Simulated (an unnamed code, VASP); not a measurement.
**WSeS: VASP beside the unnamed code**

INCAR

```
SYSTEM = WSeS
ALGO     = Fast           ! electronic algorithm
DIPOL    = 0.5 0.5 0.500
EDIFF    = 1E-6           ! SCF threshold, eV
ENCUT    = 520            ! plane-wave cutoff, eV
GGA      = PE             ! functional
IDIPOL   = 3            
ISIF     = 2              ! what is computed and relaxed
ISMEAR   = 0              ! smearing method
IVDW     = 12             ! dispersion correction
LASPH    = .True.         ! aspherical terms in the spheres
LCHARG   = .False.        ! write CHGCAR
LDIPOL   = .True.       
LREAL    = .False.        ! projectors in reciprocal space
LWAVE    = .False.        ! write WAVECAR
NBANDS   = 20             ! bands
NELM     = 60             ! most SCF steps
PREC     = Accurate       ! precision mode
SIGMA    = 0.1            ! smearing width, eV
```

The input KPOINTS:

```
k-points
0
Gamma
  6 6 1
  0 0 0
```

The input POSCAR:

```
WSeS
1.0
    3.5375667200      0.0000000000      0.0000000000
   -1.7687833600      3.0636226471      0.0000000000
    0.0000000000      0.0000000000     32.0000000000
W S Se
1 1 1
Direct
    0.0000000000      0.0000000000      0.5000000000
    0.3333333333      0.6666666667      0.5518928864
    0.3333333333      0.6666666667      0.4481071136
```

Input for the unnamed code:

```yaml
crystal:
  lattice:
    - [3.53756672, 0.0, 0.0]
    - [-1.76878336, 3.0636226471, 0.0]
    - [0.0, 0.0, 32.0]
  atoms:
    - { symbol: W, position: [0.0, 0.0, 0.5] }
    - { symbol: S, position: [0.3333333333, 0.6666666667, 0.5518928864] }
    - { symbol: Se, position: [0.3333333333, 0.6666666667, 0.4481071136] }
  periodic: [true, true, false]
basis:
  ecutwfc: 420
kpoints:
  mp_grid: { grid: [6, 6, 1] }
hamiltonian:
  xc: pbe
  dispersion: d3bj
scf:
  occupations: { method: gaussian, width: 0.1 }
output:
  forces: true
  stress: true
  eigenvalues: true
```

The cell was built by a generator and needn't be a form met in nature.

Alike in both runs: task single point; functional PBE; dispersion D3(BJ); k mesh 6 × 6 × 1; occupations gaussian, width 0.1 eV; no spin polarisation.

```csv
,VASP,unnamed code
version,VASP 6.6.1,unnamed code
potentials or method,"VASP PAW PBE potentials, release 64 (W_sv, S, Se)","scalar-relativistic, plane waves, PAW"
plane-wave cutoff (eV),520,420
valence electrons in the cell,26,36
```

```csv
,VASP,unnamed code,unnamed code less VASP
gap on the k mesh at the Fermi level (eV),0.86,0.86,-0.001
least direct gap on the mesh (eV),1.06,1.06,0.000
rms of the force components (eV/Å),1.086,1.084,-0.0013
```

Atom by atom the forces differ by 0.012 eV/Å (rms over components). The two sets of potentials don't hold the same shells in valence.

Caveats: spin-orbit coupling is left out, which moves the levels of the heavy elements. A hybrid or GW would open this gap; PBE tends to underestimate it.

Cost of the runs:

|  | VASP | unnamed code |
| --- | --- | --- |
| wall time | not given | 4.7 s |
| run on | 1 core | 1 thread |
| processor | Intel Xeon Platinum 8259CL (Skylake/Cascade Lake) | Intel Xeon Platinum 8488C (Sapphire Rapids) |
| launch command | `mpirun -np 1 vasp_std > vasp.out` | `dft run input.yaml --threads 1 --pin off --max-ram 3072MiB --backend cpu --events-out ev --progress --plain --runs-dir out` |

Each run was timed once on a host shared with other jobs, which can slow it. A time includes anything else that the run computed. The unnamed code was a development build. These times show the scale of the cost.
